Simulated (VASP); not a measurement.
**TlBiTe$_{2}$ (space group P4/mmm): computed properties**

Method: PBEsol GGA, VASP's PBE PAW potentials (set 64) (plane waves; VASP).

```json
{
  "space_group": "P4/mmm (123)",
  "cell": "a = b = 4.5294 Å, c = 6.3137 Å, α = β = γ = 90.00°",
  "volume_per_atom": "32.38 Å³/atom",
  "band gap (over mesh and band path)": "none (metal, semimetal or under 0.01 eV)",
  "hill_bulk_modulus": "457 kbar",
  "hill_shear_modulus": "15.1 GPa",
  "Poisson's ratio": "0.351",
  "band_gap_with_spin_orbit_coupling": "0.05 eV",
  "density": "8.57 g/cm³",
  "optical Γ-point spectrum": "64i, 23 (×2), 44, 54 (×2), 101 (×2), 114 cm⁻¹",
  "C11": "64.6 GPa",
  "C12": "58.0 GPa",
  "C13": "10.2 GPa",
  "C33": "126 GPa",
  "C44": "11.5 GPa",
  "C66": "22.4 GPa"
}
```

Space group P4/mmm (No. 123); a = b = 4.5294 Å, c = 6.3137 Å, α = β = γ = 90.00°

```csv
atom,site,symmetry,x,y,z
Tl,1a,4/mmm,0.0000,0.0000,0.0000
Bi,1d,4/mmm,0.5000,0.5000,0.5000
Te,1b,4/mmm,0.0000,0.0000,0.5000
Te,1c,4/mmm,0.5000,0.5000,0.0000
```

Finite-difference elastic constants of metals are sensitive to mesh and smearing; shear constants can be off by tens of GPa. Unless said otherwise, spin-orbit coupling is left out, though it shifts the bands of the heavy elements here.

The structure comes from a computed database's TlBiTe2 entry (P4/mmm); how it stands against other phases isn't given here. It was relaxed first, which changed the volume by -5 %. Symmetry was kept in the relaxation. The imaginary Γ mode (64i cm⁻¹) shows that the structure is a saddle point at this level, unstable to a distortion, and the properties above are those of the undistorted cell.
